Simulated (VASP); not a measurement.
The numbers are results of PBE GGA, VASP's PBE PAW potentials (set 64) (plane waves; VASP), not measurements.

A VASP calculation is set up with these files.

File KPOINTS:
```
Automatic mesh
0
Gamma
  5 4 1
```

POSCAR:
```
BaO(110) slab
1
    3.9700348338     0.0000000000     0.0000000000
    0.0000000000     5.6144764856    -0.0000000000
   -0.0000000000    -0.0000000000    27.1117546223
Ba O
6 6
Direct
  0.0000000000   0.0000000000   0.3169600000
  0.5000000000   0.5000000000   0.3901760000
  0.0000000000   0.0000000000   0.4633920000
  0.5000000000   0.5000000000   0.5366080000
  0.0000000000   0.0000000000   0.6098240000
  0.5000000000   0.5000000000   0.6830400000
  0.5000000000   0.0000000000   0.3901760000
  0.0000000000   0.5000000000   0.3169600000
  0.5000000000   0.0000000000   0.5366080000
  0.0000000000   0.5000000000   0.4633920000
  0.5000000000   0.0000000000   0.6830400000
  0.0000000000   0.5000000000   0.6098240000
```

INCAR:
```
ALGO = Normal
DIPOL = 0.5 0.5 0.5
EDIFF = 1E-5
EDIFFG = -0.03
ENCUT = 450
GGA = PE
IBRION = 2
IDIPOL = 3
ISIF = 2
ISMEAR = 0
LASPH = .TRUE.
LCHARG = .FALSE.
LDIPOL = .TRUE.
LMAXMIX = 4
LREAL = .FALSE.
LWAVE = .TRUE.
NELM = 100
NELMIN = 4
NSW = 50
PREC = Normal
SIGMA = 0.05
SYSTEM = BaO(110) slab
```

POTCAR, in this order: Ba_sv O (PBE.64 set). Program: vasp_std.

### Question
Estimate the energy per atom (σ→0).

### Answer

```json
{
  "energy per atom (σ→0)": "-555.0 kJ/mol of atoms"
}
```

OSZICAR:
```
...
       N       E                     dE             d eps       ncg     rms          rms(c)
DAV:   1    -0.690222456119E+02    0.12155E-03   -0.89987E-01  1098   0.353E+00    0.174E-01
DAV:   2    -0.690238669147E+02   -0.16213E-02   -0.20181E-02  1271   0.506E-01    0.871E-02
DAV:   3    -0.690237306562E+02    0.13626E-03   -0.95693E-04  1515   0.108E-01    0.443E-02
DAV:   4    -0.690236595504E+02    0.71106E-04   -0.15974E-04  1281   0.638E-02    0.228E-02
DAV:   5    -0.690236464460E+02    0.13104E-04   -0.10933E-04  1163   0.471E-02    0.998E-03
DAV:   6    -0.690236472117E+02   -0.76563E-06   -0.16678E-05   840   0.161E-02
  13 F= -.69023647E+02 E0= -.69023647E+02  d E =-.128379E-02
```

The cell is a thin slab with vacuum, built from BaO (rock salt): (110) face.
